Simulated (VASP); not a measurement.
## CeC: electric field gradients with PBE

The system is CeC.

```xyz
2
Lattice="0.0000 2.5960 2.5960 2.5960 0.0000 2.5960 2.5960 2.5960 0.0000" Properties=species:S:1:pos:R:3 pbc="T T T"
Ce    0.0000    0.0000    0.0000
C     2.5960    2.5960    2.5960
```

The cell comes from a database or a generator and needn't be the stable form of this composition.

```json
{"Program": "VASP 6.6.1", "Task": "electric field gradients", "Functional": "PBE", "Potentials or basis": "VASP PAW PBE potentials, release 64 (Ce, C)", "Cutoff": "520 eV", "k mesh": "12 × 12 × 12", "Occupations": "fermi-dirac, width 0.08 eV", "Spin": "collinear spin, typed start", "Starting moments": "[1.0, 0.0] μB", "Dipole correction": "no", "Further INCAR settings": "ALGO = Fast; EDIFF = 1e-08; NBANDS = 19"}
```

- Pressure: 0.0 GPa
- Band gap on the k mesh: none (metal or under the smearing width)
- Net moment: 0.00 μB per cell
- Valence electrons inside the program's atomic spheres: Ce 9.66; C 2.27

Levels at points of the mesh, in eV from the Fermi level:
Spin up:
```
           k point  band 6  band 7  band 8  band 9  band 10  band 11
(0.00, 0.00, 0.00)   -0.61   -0.61   -0.61    0.30     0.96     0.96
(0.50, 0.00, 0.00)   -3.24   -1.83   -1.83    0.54     0.58     0.58
(0.50, 0.50, 0.00)   -0.56   -0.25   -0.25    0.58     0.64     0.75
```
Spin down:
| k point | band 5 | band 6 | band 7 | band 8 | band 9 | band 10 | band 11 | band 12 |
| --- | --- | --- | --- | --- | --- | --- | --- | --- |
| (0.00, 0.00, 0.00) | -9.10 | -0.61 | -0.61 | -0.61 | 0.30 | 0.96 | 0.96 | 0.96 |
| (0.50, 0.00, 0.00) | -6.70 | -3.24 | -1.83 | -1.83 | 0.54 | 0.58 | 0.58 | 0.88 |
| (0.50, 0.50, 0.00) | -9.05 | -0.56 | -0.25 | -0.25 | 0.58 | 0.64 | 0.75 | 0.79 |

Electric field gradients, principal values (V/Å²):
| atom | Vxx | Vyy | Vzz |
| --- | --- | --- | --- |
| 1 Ce | 0.000 | 0.000 | 0.001 |
| 2 C | 0.000 | 0.000 | 0.001 |

It took 4.2 min on 1 thread of Intel(R) Xeon(R) 6975P-C (Granite Rapids) (shared host), peak memory 0.24 GiB.

Caveat: the magnetic or orbital state may not be the lowest; spin-orbit coupling is left out, which moves the levels of the heavy elements; without U or exact exchange the f levels are misplaced, which can close gaps and shift moments and volumes. The state reached can hang on the start; a lower one may exist.
